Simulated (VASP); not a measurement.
These are PBEsol GGA, VASP's PBE PAW potentials (set 64) (plane waves; VASP) values and carry that method's errors.

The input files of a VASP run:

### KPOINTS
```
Automatic mesh
0
Gamma
6 6 4
0 0 0
```

### POSCAR
```
GaP
1
    3.9235840668     0.0000000000     0.0000000000
    0.0000000000     3.9235840668     0.0000000000
    0.0000000000     0.0000000000     5.3338254799
Ga P
2 2
Direct
  0.0000000000   0.0000000000   0.0000000000
  0.5000000000   0.5000000000   0.5000000000
  0.5000000000   0.0000000000   0.2500000000
  0.0000000000   0.5000000000   0.7500000000
```

**INCAR**
```
! general
SYSTEM              = GaP
PREC                = Accurate
ENCUT               = 500
LREAL               = F
LASPH               = T

! electronic loop
EDIFF               = 1E-6
NELM                = 100
ALGO                = Normal
LMAXMIX             = 4

! smearing
ISMEAR              = 0
SIGMA               = 0.05

! functional
GGA                 = PS

! ions
IBRION              = 2
NSW                 = 30
ISIF                = 3
EDIFFG              = -0.01

! output
LWAVE               = F
LCHARG              = F

! other
LATTICE_CONSTRAINTS = .FALSE. .FALSE. .TRUE.
```

POTCAR, in this order: Ga_d P (PBE.64 set). Program: vasp_std.

What VASP printed:

### OSZICAR
```
       N       E                     dE             d eps       ncg     rms          rms(c)
DAV:   1     0.225911574636E+03    0.22591E+03   -0.17526E+04  1336   0.234E+03
DAV:   2     0.528670681015E+01   -0.22062E+03   -0.21640E+03  1418   0.459E+02
DAV:   3    -0.195574787323E+02   -0.24844E+02   -0.24524E+02  1554   0.126E+02
DAV:   4    -0.203540885174E+02   -0.79661E+00   -0.79532E+00  1734   0.236E+01
DAV:   5    -0.203689008411E+02   -0.14812E-01   -0.14803E-01  1696   0.292E+00    0.574E+00
DAV:   6    -0.198836424107E+02    0.48526E+00   -0.10139E+00  1866   0.162E+01    0.346E+00
DAV:   7    -0.198134911276E+02    0.70151E-01   -0.36692E-01  1538   0.377E+00    0.135E+00
DAV:   8    -0.198093334137E+02    0.41577E-02   -0.64048E-02  1606   0.365E+00    0.217E-01
DAV:   9    -0.198089606098E+02    0.37280E-03   -0.83066E-03  1658   0.178E+00    0.635E-02
DAV:  10    -0.198090234454E+02   -0.62836E-04   -0.86827E-04  1658   0.307E-01    0.318E-02
DAV:  11    -0.198090924000E+02   -0.68955E-04   -0.19777E-04  1680   0.122E-01    0.210E-02
DAV:  12    -0.198090891084E+02    0.32916E-05   -0.23814E-05  1584   0.420E-02    0.176E-02
DAV:  13    -0.198090891051E+02    0.32924E-08   -0.53249E-07   984   0.587E-03
   1 F= -.19809089E+02 E0= -.19809089E+02  d E =-.198091E+02
       N       E                     dE             d eps       ncg     rms          rms(c)
DAV:   1    -0.198095405751E+02   -0.45147E-03   -0.85043E-03  1738   0.131E+00    0.141E-01
DAV:   2    -0.198091995284E+02    0.34105E-03   -0.11900E-03  1640   0.611E-01    0.702E-02
DAV:   3    -0.198090811016E+02    0.11843E-03   -0.15048E-04  1980   0.191E-01    0.164E-02
DAV:   4    -0.198090739973E+02    0.71042E-05   -0.33819E-05  1568   0.686E-02    0.373E-03
DAV:   5    -0.198090739929E+02    0.44411E-08   -0.23809E-06  1098   0.164E-02
   2 F= -.19809074E+02 E0= -.19809074E+02  d E =0.151122E-04
       N       E                     dE             d eps       ncg     rms          rms(c)
DAV:   1    -0.198092863053E+02   -0.21231E-03   -0.34722E-03  1712   0.853E-01    0.901E-02
DAV:   2    -0.198091444993E+02    0.14181E-03   -0.49746E-04  1674   0.393E-01    0.448E-02
DAV:   3    -0.198090954848E+02    0.49015E-04   -0.63646E-05  1928   0.125E-01    0.106E-02
DAV:   4    -0.198090920030E+02    0.34817E-05   -0.14378E-05  1508   0.446E-02    0.262E-03
DAV:   5    -0.198090916590E+02    0.34407E-06   -0.84774E-07   792   0.102E-02
   3 F= -.19809092E+02 E0= -.19809092E+02  d E =-.255384E-05
```

**OUTCAR**
```
------------------------ aborting loop because EDIFF is reached ----------------------------------------
  FORCE on cell =-STRESS in cart. coord.  units (eV):
  Direction    XX          YY          ZZ          XY          YZ          ZX
  --------------------------------------------------------------------------------------
  Total       -1.3490311     -1.3490311     -0.0105783      0.0000000      0.0000000      0.0000000
  in kB      -26.3334505    -26.3334505     -0.2064918      0.0000000      0.0000000      0.0000000
  external PRESSURE =     -17.6244643 kB  Pullay stress =       0.0000000 kB
  volume of cell :       82.08
      direct lattice vectors                 reciprocal lattice vectors
     3.923584067  0.000000000  0.000000000     0.254869013  0.000000000  0.000000000
     0.000000000  3.923584067  0.000000000     0.000000000  0.254869013  0.000000000
     0.000000000  0.000000000  5.331615998     0.000000000  0.000000000  0.187560395
  FREE ENERGIE OF THE ION-ELECTRON SYSTEM (eV)
  ---------------------------------------------------
  free  energy   TOTEN  =       -19.8090916590 eV

  energy  without entropy=      -19.8090916590  energy(sigma->0) =      -19.80909166

 reached required accuracy - stopping structural energy minimisation
```
(Selected blocks of OUTCAR.)

File CONTCAR:
```
GaP
   1.00000000000000
     3.9235840668000002    0.0000000000000000    0.0000000000000000
     0.0000000000000000    3.9235840668000002    0.0000000000000000
     0.0000000000000000    0.0000000000000000    5.3316159975416237
  Ga              P
     2     2
Direct
     0.0000000000000000    0.0000000000000000    0.0000000000000000
     0.5000000000000000    0.5000000000000000    0.5000000000000000
     0.5000000000000000    0.0000000000000000    0.2500000000000000
     0.0000000000000000    0.5000000000000000    0.7500000000000000
```

The compound is GaP in the zinc blende structure. This cell is a film held at an in-plane strain of +2 % and +2 %. Symmetry was kept, so distortions that lower it aren't found.
